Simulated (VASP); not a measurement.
Method: PBEsol GGA, VASP's PBE PAW potentials (set 64) (plane waves; VASP).

VASP input:

File KPOINTS_OPT:
```
k-points along high-symmetry lines
8
Line-mode
Reciprocal
  0.000000   0.000000   0.000000 ! GAMMA
  0.000000   0.500000   0.000000 ! X

  0.000000   0.500000   0.000000 ! X
  0.500000   0.500000   0.000000 ! M

  0.500000   0.500000   0.000000 ! M
  0.000000   0.000000   0.000000 ! GAMMA

  0.000000   0.000000   0.000000 ! GAMMA
  0.500000   0.500000   0.500000 ! R

  0.500000   0.500000   0.500000 ! R
  0.000000   0.500000   0.000000 ! X

  0.500000   0.500000   0.500000 ! R
  0.500000   0.500000   0.000000 ! M

  0.500000   0.500000   0.000000 ! M
  0.500000   0.000000   0.000000 ! X_1
```

**INCAR**
```
ISIF  =  2
SYSTEM  =  As2Pt
ENCUT  =  300   # plane-wave cut-off (eV)
PREC  =  Accurate
LCHARG  =  F
ISMEAR  =  0   # Gaussian
EDIFF  =  1E-6
LWAVE  =  F
GGA  =  PS
LASPH  =  T
LMAXMIX  =  6   # l cut-off of mixed one-centre charges
ALGO  =  Normal   # blocked Davidson
SIGMA  =  0.1
LREAL  =  F
NELM  =  100   # most electronic steps
```

POSCAR:
```
As2Pt
6.073240
  1.0000000000   0.0000000000   0.0000000000
  0.0000000000   1.0000000000   0.0000000000
  0.0000000000   0.0000000000   1.0000000000
As Pt
8 4
direct
  0.3840900000   0.3840900000   0.3840900000
  0.6159100000   0.6159100000   0.6159100000
  0.1159100000   0.6159100000   0.8840900000
  0.8840900000   0.3840900000   0.1159100000
  0.8840900000   0.1159100000   0.6159100000
  0.1159100000   0.8840900000   0.3840900000
  0.6159100000   0.8840900000   0.1159100000
  0.3840900000   0.1159100000   0.8840900000
  0.0000000000   0.0000000000   0.0000000000
  0.5000000000   0.0000000000   0.5000000000
  0.5000000000   0.5000000000   0.0000000000
  0.0000000000   0.5000000000   0.5000000000
```

**KPOINTS**
```
Automatic mesh
0
Gamma
1 1 1
0 0 0
```

POTCAR, in this order: As Pt (PBE.64 set). Program: vasp_std.

At this cut-off the stress carries a Pulay error, which pulls relaxed volumes low.

Estimate the energy per atom (σ→0), pressure.

| Item | Result |
|---|---|
| energy per atom (σ→0) | -6.848 eV/atom |
| pressure | -12.55 GPa |

File OSZICAR:
```
...
       N       E                     dE             ncg
       N       E                     dE             ncg
       N       E                     dE             ncg
       N       E                     dE             ncg
       N       E                     dE             ncg
       N       E                     dE             ncg
       N       E                     dE             ncg
       N       E                     dE             ncg
```

The structure comes from a computed database's As2Pt entry; how it stands against other phases isn't given here. The cell was not relaxed at this level. The k-mesh is coarse (spacing up to 1.03 per Å, 2π included), so the numbers may not be converged in it. The run is one of a series of settings (KPOINTS 1×1×1 Γ-centred mesh against the base run), some of them coarse on purpose.
